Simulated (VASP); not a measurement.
Method: HSE06 screened hybrid, VASP's PBE PAW potentials (set 64) (plane waves; VASP).

VASP input:

POSCAR:
```
Sn24O47
9.7206010
  0.9924195810   0.0000000000   0.0000000000
  0.0000000000   0.9924195810   0.0000000000
  0.0000000000   0.0000000000   1.0000000038
Sn O
24 47
Cart
  0.2470081084   0.2482716130   0.1664269940
  0.0045945948   0.9876409713   0.0002511316
  0.2469547205   0.2475802377   0.5001238752
  0.9878958849   0.0044162605   0.3316994756
  0.2470344780   0.2483181938   0.8339068611
  0.9879660351   0.0043173905   0.6686894196
  0.2491319524   0.7432140235   0.1675634694
  0.9920392387   0.4969398055   0.0001288136
  0.2318266266   0.7604822376   0.5003006675
  0.9919067259   0.4953403342   0.3339002293
  0.2491190688   0.7431538984   0.8328913655
  0.9919231404   0.4953059196   0.6664504236
  0.7476489771   0.2446856560   0.1649988677
  0.4953821380   0.0002815155   0.0001117193
  0.7438768226   0.2484204028   0.5002245520
  0.4969601958   0.0004338773   0.3338979227
  0.7477011026   0.2446476198   0.8354663666
  0.4970160147   0.0003822797   0.6664501951
  0.7439782913   0.7452577840   0.1664353576
  0.4947608435   0.4974432789   0.0002268829
  0.7447331728   0.7453629812   0.5001077390
  0.5070601921   0.4851952815   0.3202698971
  0.7439401014   0.7451797657   0.8339686608
  0.5070905105   0.4851590859   0.6801896189
  0.0960568286   0.4008372742   0.1673922754
  0.3984063654   0.0953634818   0.1682972256
  0.3441502316   0.3443770096   0.0001756237
  0.1523540289   0.1505437825   0.0002088712
  0.0934919185   0.3976561739   0.5001808463
  0.3980969717   0.0951590532   0.5001983926
  0.3433399393   0.3504118400   0.3359626364
  0.1516673027   0.1529616842   0.3333262830
  0.0960946275   0.4008414618   0.8329659885
  0.3983976478   0.0953613179   0.8320086903
  0.3433197383   0.3504601058   0.6644220355
  0.1517100578   0.1529919985   0.6670636308
  0.0974645670   0.8946451165   0.1709270797
  0.4017483978   0.5906897194   0.1684909844
  0.3448709993   0.8386890900   0.0002418716
  0.1537468368   0.6472838070   0.0002147069
  0.0879672622   0.9041209169   0.5001896418
  0.3493328061   0.8326286535   0.3385861991
  0.1599761873   0.6427237919   0.3386712993
  0.0975017047   0.8946748621   0.8295328341
  0.4017190487   0.5906612072   0.8319746579
  0.3493955941   0.8325315847   0.6618351724
  0.1598453432   0.6428272510   0.6618590406
  0.5962775033   0.3957841801   0.1588871700
  0.8974930008   0.0949038926   0.1643520262
  0.8430543716   0.3429241250   0.0002307367
  0.6495464630   0.1491140167   0.0002281925
  0.5839131420   0.4082003852   0.5001808742
  0.8938008420   0.0985696561   0.5002255451
  0.8352638715   0.3474070950   0.3335454458
  0.6450613961   0.1568682077   0.3335510559
  0.5963641225   0.3957348398   0.8416191180
  0.8975694133   0.0948033071   0.8360308859
  0.8352563650   0.3473940314   0.6669065151
  0.6450564312   0.1569221202   0.6669034525
  0.5912887198   0.8960857469   0.1673736887
  0.8971114449   0.5940655686   0.1683272366
  0.8415978292   0.8399968336   0.0002067345
  0.6480344305   0.6479062101   0.0002064044
  0.5944382815   0.8986161098   0.5001689121
  0.8973193028   0.5943654311   0.5001747086
  0.8391674030   0.8407782597   0.3332865433
  0.6420163361   0.6488100110   0.3359796428
  0.5913184911   0.8960792942   0.8329642013
  0.8970354201   0.5939775264   0.8320327753
  0.8391780363   0.8406870530   0.6671028557
  0.6419130793   0.6488277053   0.6644138986
```

### KPOINTS
```
Automatic mesh
0
Gamma
1 1 1
0 0 0
```

**INCAR**
```
# general
SYSTEM  =Sn24O47
PREC    =Normal
ENCUT   =400
LREAL   =Auto
LASPH   =.True.
ISYM    =0
NELECT  =377.0

# electronic loop
EDIFF   =1E-5
NELM    =50
NELMIN  =4
ALGO    =Normal
LMAXMIX =4

# smearing
ISMEAR  =0
SIGMA   =0.05

# functional
GGA     =PE
LHFCALC =.True.
AEXX    =0.25
HFSCREEN=0.2
PRECFOCK=Fast

# spin
ISPIN   =2
NUPDOWN =1

# ions
ISIF    =0

# output
LWAVE   =.False.
LCHARG  =.False.
LORBIT  =10
```

POTCAR, in this order: Sn O (PBE.64 set). Program: vasp_gam. Read from the step before: WAVECAR. The INCAR's line for the spin-polarised start is left out here.

Output of the run:

**OSZICAR**
```
       N       E                     dE             d eps       ncg     rms          rms(c)
DAV:   1    -0.565180805524E+03   -0.56518E+03   -0.14981E+01   928   0.974E+00    0.449E+00
DAV:   2    -0.565300987153E+03   -0.12018E+00   -0.69512E-01  1024   0.159E+00    0.303E+00
DAV:   3    -0.565211922367E+03    0.89065E-01   -0.89630E-02  1040   0.529E-01    0.176E+00
DAV:   4    -0.565191117843E+03    0.20805E-01   -0.24979E-02  1080   0.268E-01    0.102E+00
DAV:   5    -0.565183496380E+03    0.76215E-02   -0.44868E-03  1016   0.154E-01    0.565E-01
DAV:   6    -0.565180859460E+03    0.26369E-02   -0.17722E-03  1016   0.104E-01    0.305E-01
DAV:   7    -0.565180014286E+03    0.84517E-03   -0.48831E-04  1024   0.559E-02    0.168E-01
DAV:   8    -0.565179738065E+03    0.27622E-03   -0.14232E-04  1040   0.274E-02    0.950E-02
DAV:   9    -0.565179651926E+03    0.86139E-04   -0.42176E-05   848   0.148E-02    0.546E-02
DAV:  10    -0.565179626864E+03    0.25062E-04   -0.15591E-05   592   0.103E-02    0.311E-02
DAV:  11    -0.565179620886E+03    0.59772E-05   -0.63325E-06   528   0.629E-03
   1 F= -.56517962E+03 E0= -.56517962E+03  d E =-.675133E-16  mag=     1.0000
```

File OUTCAR:
```
------------------------ aborting loop because EDIFF is reached ----------------------------------------
  volume of cell :      904.63
      direct lattice vectors                 reciprocal lattice vectors
     9.646914771  0.000000000  0.000000000     0.103660084  0.000000000  0.000000000
     0.000000000  9.646914771  0.000000000     0.000000000  0.103660084  0.000000000
     0.000000000  0.000000000  9.720601037     0.000000000  0.000000000  0.102874297
 POSITION                                       TOTAL-FORCE (eV/Angst)
 -----------------------------------------------------------------------------------
      2.40107      2.41335      1.61777        -0.024800     -0.006505     -0.018336
      0.04466      9.60046      0.00244        -0.044182      0.043513     -0.003148
      2.40055      2.40663      4.86150        -0.036815      0.002717      0.011810
      9.60294      0.04293      3.22432        -0.001574      0.000190     -0.001441
      2.40132      2.41380      8.10608        -0.028281     -0.013449      0.020806
      9.60362      0.04197      6.50006        -0.003548      0.004775      0.010499
      2.42171      7.22449      1.62882         0.029328     -0.033472     -0.042051
      9.64322      4.83055      0.00125         0.017531     -0.019098     -0.001692
      2.25349      7.39234      4.86322        -0.217692      0.217736     -0.014903
      9.64193      4.81501      3.24571         0.004132     -0.024183     -0.020876
      2.42159      7.22390      8.09620         0.027942     -0.025257      0.047177
      9.64209      4.81467      6.47830         0.002845     -0.028112      0.015732
      7.26760      2.37849      1.60389        -0.017405      0.017547     -0.052602
      4.81541      0.00274      0.00109         0.022468     -0.015115      0.006667
      7.23093      2.41480      4.86248         0.059896     -0.060097     -0.004099
      4.83075      0.00422      3.24569         0.022232     -0.008542     -0.024398
      7.26810      2.37812      8.12124        -0.012022      0.004748      0.056968
      4.83129      0.00372      6.47830         0.028040     -0.003416      0.018558
      7.23192      7.24435      1.61785         0.011120      0.028966     -0.020406
      4.80937      4.83545      0.00221         0.018658     -0.018429     -0.002768
      7.23925      7.24538      4.86135         0.004536      0.037788      0.016062
      4.92893      4.71639      3.11322         0.138540     -0.137708     -0.291533
      7.23154      7.24360      8.10668         0.013478      0.031056      0.008811
      4.92922      4.71604      6.61185         0.144448     -0.144556      0.295180
      0.93373      3.89638      1.62715        -0.084519      0.067441     -0.009115
      3.87275      0.92699      1.63595         0.088016     -0.061790     -0.015366
      3.34535      3.34755      0.00171        -0.089382     -0.080642      0.001275
      1.48097      1.46338      0.00203         0.066840      0.058376     -0.003271
      0.90880      3.86546      4.86206        -0.075977      0.113415      0.000241
      3.86974      0.92500      4.86223         0.079704     -0.074519     -0.000931
      3.33747      3.40621      3.26576        -0.000068     -0.092729     -0.005255
      1.47430      1.48688      3.24013         0.063640      0.078049      0.016523
      0.93410      3.89642      8.09693        -0.088084      0.069451      0.010510
      3.87266      0.92697      8.08762         0.090876     -0.064639      0.019450
      3.33727      3.40668      6.45858         0.002767     -0.091003      0.001403
      1.47471      1.48717      6.48426         0.060539      0.075293     -0.021891
      0.94741      8.69649      1.66151        -0.073002      0.075314     -0.060014
      3.90524      5.74186      1.63783         0.115532     -0.118704     -0.045623
      3.35235      8.15256      0.00235        -0.096543     -0.071367     -0.006554
      1.49451      6.29199      0.00209         0.069160      0.098189      0.000064
      0.85509      8.78860      4.86214         0.054877     -0.051601     -0.000102
      3.39572      8.09365      3.29126        -0.202212     -0.023821      0.058984
      1.55506      6.24766      3.29209         0.018973      0.206491      0.052442
      0.94778      8.69678      8.06356        -0.067497      0.068932      0.063733
      3.90495      5.74158      8.08729         0.119446     -0.121335      0.047349
      3.39634      8.09271      6.43344        -0.200715     -0.020243     -0.051735
      1.55379      6.24867      6.43367         0.018342      0.198677     -0.054687
      5.79618      3.84726      1.54448        -0.141699      0.144977      0.113665
      8.72417      0.92252      1.59760         0.068311     -0.068810      0.057271
      8.19500      3.33343      0.00224        -0.096044     -0.090982     -0.002118
      6.31398      1.44948      0.00222         0.088365      0.098533     -0.003117
      5.67599      3.96795      4.86206        -0.082272      0.084889      0.005591
      8.68828      0.95816      4.86249         0.054326     -0.054329     -0.001889
      8.11927      3.37701      3.24226        -0.032779     -0.123539      0.032975
      6.27038      1.52485      3.24232         0.121224      0.036917      0.031911
      5.79702      3.84678      8.18104        -0.153479      0.155865     -0.123031
      8.72491      0.92155      8.12672         0.057964     -0.057885     -0.051124
      8.11919      3.37688      6.48273        -0.029344     -0.120683     -0.033882
      6.27034      1.52538      6.48270         0.117935      0.030675     -0.032555
      5.74768      8.71049      1.62697        -0.064996      0.086503     -0.007725
      8.72046      5.77467      1.63624         0.059590     -0.093398     -0.016195
      8.18084      8.16527      0.00201        -0.055480     -0.066910     -0.002343
      6.29928      6.29804      0.00201         0.077497      0.092236      0.001146
      5.77830      8.73509      4.86194        -0.110098      0.079049     -0.000037
      8.72248      5.77759      4.86200         0.070337     -0.082351      0.000864
      8.15721      8.17287      3.23975        -0.075846     -0.066434      0.019538
      6.24078      6.30682      3.26592         0.086826     -0.000199     -0.005570
      5.74797      8.71043      8.09691        -0.065686      0.086041      0.012238
      8.71972      5.77382      8.08786         0.062821     -0.092099      0.017971
      8.15731      8.17198      6.48464        -0.078573     -0.067098     -0.022037
      6.23978      6.30700      6.45850         0.091512      0.000697      0.001009
 -----------------------------------------------------------------------------------
    total drift:                                0.082506     -0.023381     -0.054209
  FREE ENERGIE OF THE ION-ELECTRON SYSTEM (eV)
  ---------------------------------------------------
  free  energy   TOTEN  =      -565.1796208865 eV

  energy  without entropy=     -565.1796208865  energy(sigma->0) =     -565.17962089

  exchange ACFDT corr.  =         0.00000000  see jH, gK, PRB 81, 115126

 total charge

# of ion       s       p       d       tot
------------------------------------------
    1        1.047   1.628   0.723   3.398
    2        1.042   1.635   0.730   3.407
    3        1.046   1.646   0.738   3.429
    4        1.045   1.669   0.755   3.469
    5        1.047   1.628   0.723   3.398
    6        1.045   1.669   0.755   3.469
    7        1.045   1.619   0.715   3.379
    8        1.043   1.631   0.727   3.402
    9        1.102   1.707   0.709   3.518
   10        1.047   1.637   0.730   3.414
   11        1.045   1.619   0.716   3.380
   12        1.047   1.637   0.730   3.413
   13        1.044   1.669   0.756   3.469
   14        1.043   1.631   0.727   3.401
   15        1.053   1.637   0.723   3.413
   16        1.047   1.637   0.730   3.414
   17        1.044   1.669   0.756   3.469
...
```
(Selected blocks of OUTCAR.)

The cell is charged, with a uniform compensating background. The supercell is sampled at Γ alone, which is coarse: total energies, pressure and levels can be off, energies of defects by several tenths of an eV. The run has a spin-polarised start.

The cell is a supercell of rutile SnO2 with one oxygen atom removed (an oxygen vacancy), charge +1. The cell's shape comes from a PBE relaxation.
